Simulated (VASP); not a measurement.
Computed with PBEsol GGA, VASP's PBE PAW potentials (set 64) (plane waves; VASP).

Input for VASP

### INCAR
```
! general
SYSTEM  = CaB6
PREC    = Accurate
ENCUT   = 620   ! plane-wave cut-off (eV)
LREAL   = F
LASPH   = T   ! aspherical one-centre terms

! electronic loop
EDIFF   = 1E-6   ! SCF stop (eV)
NELM    = 100
ALGO    = Normal   ! blocked Davidson

! smearing
ISMEAR  = 0   ! Gaussian
SIGMA   = 0.05   ! width (eV)

! functional
GGA     = PS   ! PBEsol

! ions
IBRION  = 2   ! conjugate gradients
NSW     = 40   ! most ionic steps
ISIF    = 3
EDIFFG  = -0.02   ! ionic stop
PSTRESS = 450   ! kbar

! output
LWAVE   = F
LCHARG  = F
```

**POSCAR**
```
CaB6
1
    3.9271063012    -0.0000000000     0.0000000000
    0.0000000000     3.9271063012     0.0000000000
   -0.0000000000    -0.0000000000     3.9271063012
Ca B
1 6
Direct
  1.0000000000   0.0000000000   0.0000000000
  0.8008666878   0.5000000000   0.5000000000
  0.5000000000   0.1991333122   0.5000000000
  0.5000000000   0.8008666878   0.5000000000
  0.1991333122   0.5000000000   0.5000000000
  0.5000000000   0.5000000000   0.8008666878
  0.5000000000   0.5000000000   0.1991333122
```

File KPOINTS:
```
Automatic mesh
0
Gamma
6 6 6
0 0 0
```

POTCAR, in this order: Ca_sv B (PBE.64 set). Program: vasp_std.

Energy and stress use the plane-wave basis of the starting cell.

Problem. Predict the energy per atom (σ→0), volume per atom.

Solution. 
The energy per atom (σ→0) comes out as -6.503 eV/atom and the volume per atom is 8.18 Å^3/atom.

OSZICAR:
```
...
DAV:   1    -0.455303553852E+02   -0.68555E-01   -0.99077E-01   732   0.629E+00    0.433E-01
DAV:   2    -0.455238588987E+02    0.64965E-02   -0.29709E-02   930   0.124E+00    0.200E-01
DAV:   3    -0.455225653131E+02    0.12936E-02   -0.80400E-03   770   0.519E-01    0.397E-02
DAV:   4    -0.455225682672E+02   -0.29541E-05   -0.62467E-04   906   0.171E-01    0.256E-02
DAV:   5    -0.455225677918E+02    0.47540E-06   -0.57527E-05  1096   0.471E-02    0.841E-03
DAV:   6    -0.455225662497E+02    0.15421E-05   -0.91154E-06   954   0.261E-02    0.212E-03
DAV:   7    -0.455225660478E+02    0.20191E-06   -0.40970E-07   444   0.628E-03
   6 F= -.29434066E+02 E0= -.29433969E+02  d E =-.192966E-02
```

The compound is CaB6 in the cab6 structure. This run relaxes it under an external pressure of 45 GPa. Symmetry was kept, so distortions that lower it aren't found.
